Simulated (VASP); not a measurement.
The cell holds one BaF$_{2}$ (fluorite) (110) slab, with vacuum along c, ions free to move until forces fall under 0.03 eV/Å, no reconstruction beyond this cell, dipole correction on. Ionisation potential and electron affinity count from the cell's own band edges, surface states included.

```
CELL_PARAMETERS angstrom
      4.44662     0.00000     0.00000
      0.00000     6.28847     0.00000
      0.00000     0.00000    28.55388
ATOMIC_POSITIONS crystal
  Ba 0.00000 0.00000 0.30999
  Ba 0.50000 0.50000 0.37945
  Ba 0.00000 0.00000 0.46227
  Ba 0.50000 0.50000 0.53773
  Ba 0.00000 0.00000 0.62055
  Ba 0.50000 0.50000 0.69001
  F  0.50000 0.23291 0.30625
  F  0.00000 0.24894 0.38284
  F  0.00000 0.75106 0.38284
  F  0.50000 0.76709 0.30625
  F  0.50000 0.25063 0.46026
  F  0.00000 0.24937 0.53974
  F  0.00000 0.75063 0.53974
  F  0.50000 0.74937 0.46026
  F  0.50000 0.25106 0.61716
  F  0.00000 0.26709 0.69375
  F  0.00000 0.73291 0.69375
  F  0.50000 0.74894 0.61716
```

The numbers are results of PBE GGA, VASP's PBE PAW potentials (set 64) (plane waves; VASP 6.6.1), not measurements. Numerical set-up: 450 eV cut-off, 5×3×1 Γ-centred mesh, Gaussian smearing of 0.050 eV, potentials Ba_sv F.

Slab and bulk use different k-meshes, so the surface energy is good to a few per cent at best. Unless said otherwise, spin-orbit coupling is left out, though it shifts the bands of the heavy elements here.

Task: Predict its surface energy, ionisation potential, electron affinity, band gap (on the k-mesh).

Result: 
| Property | Result |
|---|---|
| surface energy | 0.42 J/m² |
| ionisation potential | 6.33 eV |
| electron affinity | 0.86 eV |
| band gap (on the k-mesh) | 5.47 eV |

The cell is a thin slab with vacuum, built from BaF2 (fluorite): (110) face.
